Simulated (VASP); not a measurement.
A convergence study with VASP on Sn (diamond): one setting is varied, all else stays as given below, so the limit is that of these other settings. The cell's lengths are 1 % over those of the tabulated start and one atom is moved, so it is off equilibrium.

```xyz
2
Lattice="0.0000 3.2769 3.2769 3.2769 0.0000 3.2769 3.2769 3.2769 0.0000" Properties=species:S:1:pos:R:3 pbc="T T T"
Sn     0.0000     0.0000     0.0000
Sn     1.6991     1.6385     1.6385
```

Method: PBE GGA, VASP's PBE PAW potentials (set 64) (plane waves; VASP). The tightest run used: 1000 eV cut-off, 8×8×8 Γ-centred mesh, Gaussian smearing of 0.050 eV, potentials Sn_d.

```tsv
setting	E (eV/atom)	pressure (GPa)	largest force (eV/Å)	plane waves
ENCUT = 150	0.1013	-186.72	0.357	304
ENCUT = 200	-3.7066	-12.93	0.436	464
ENCUT = 250	-3.8273	1.71	0.424	648
ENCUT = 300	-3.8267	1.56	0.424	869
ENCUT = 350	-3.8252	1.58	0.423	1058
```

Problem. These are the cheaper rows. Estimate the results at ENCUT = 1000, and how far the last row shown lies from them.

Solution. 
| quantity | tightest run | last row shown is off by |
|---|---|---|
| E (eV/atom) | -3.8263 | 0.0011 |
| pressure (GPa) | 1.91 | -0.33 |
| largest force (eV/Å) | 0.423 | 0.000 |

The compound is Sn in the diamond structure, grey tin, stable below 13 °C. The cell was not relaxed at this level, atoms are displaced from their ideal sites.
